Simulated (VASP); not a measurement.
Given:

```
CELL_PARAMETERS angstrom
      5.67030     0.00000     0.00000
      0.00000     5.67030     0.00000
      0.00000     0.00000     5.67030
ATOMIC_POSITIONS crystal
  Cs 0.00000 0.00000 0.00000
  Pb 0.50000 0.50000 0.50000
  Cl 0.50000 0.00000 0.50000
  Cl 0.00000 0.50000 0.50000
  Cl 0.50000 0.50000 0.00000
```

Level of theory: MS2 meta-GGA, VASP's PBE PAW potentials (set 64) (plane waves; VASP). Settings: 520 eV cut-off, 5×5×5 Γ-centred mesh, tetrahedra with Blöchl corrections, potentials Cs_sv Pb_d Cl.

Spin-orbit coupling is left out, though it shifts the bands of the heavy elements here. The mesh misses the point R, where both band edges lie, so the density of states misses the states nearest the edges and shows too wide a gap. The zero of energy is the true valence-band maximum at R.

Q: Tabulate the total density of states (states/eV per cell) against energy (eV; zero at the valence-band maximum or, without a gap, the Fermi level).

A: 
```csv
E (eV),DOS (states/eV)
-9.99,0.00
-9.77,0.00
-9.54,0.00
-9.43,0.00
-9.21,0.00
-8.98,0.00
-8.76,0.00
-8.65,0.26
-8.42,1.31
-8.20,3.36
-7.97,1.96
-7.86,1.92
-7.64,1.72
-7.41,1.09
-7.19,0.54
-6.96,0.23
-6.85,0.13
-6.63,0.02
-6.40,0.00
-6.18,0.00
-6.06,0.00
-5.84,0.00
-5.62,0.00
-5.39,0.00
-5.17,0.00
-5.05,0.00
-4.83,0.00
-4.61,0.00
-4.38,3.66
-4.27,3.89
-4.04,3.49
-3.82,3.63
-3.60,3.06
-3.48,3.26
-3.26,6.86
-3.03,3.55
-2.81,14.6
-2.59,20.2
-2.47,17.8
-2.25,4.84
-2.02,0.87
-1.80,1.65
-1.69,1.97
-1.46,1.33
-1.24,1.26
-1.01,0.84
-0.79,0.41
-0.68,0.30
-0.45,0.00
-0.23,0.00
0.00,0.00
0.11,0.00
0.33,0.00
0.56,0.00
0.78,0.00
0.89,0.00
1.12,0.00
1.34,0.00
1.57,0.00
1.79,0.00
1.90,0.00
2.13,0.00
2.35,0.00
2.58,0.31
2.69,0.87
2.91,2.06
3.14,3.18
3.36,2.45
3.59,1.48
3.70,1.46
3.92,1.44
4.15,1.54
4.37,2.24
4.48,2.24
4.71,3.02
4.93,3.64
5.16,2.11
5.27,1.77
5.49,4.54
5.72,2.18
```
Within 2 eV below the valence-band maximum the largest weight inside VASP's projection spheres is Cl p, then Pb s.

The compound is CsPbCl3 in the cubic perovskite structure, the ideal cubic form; the compound distorts at low or room temperature. It was relaxed first.
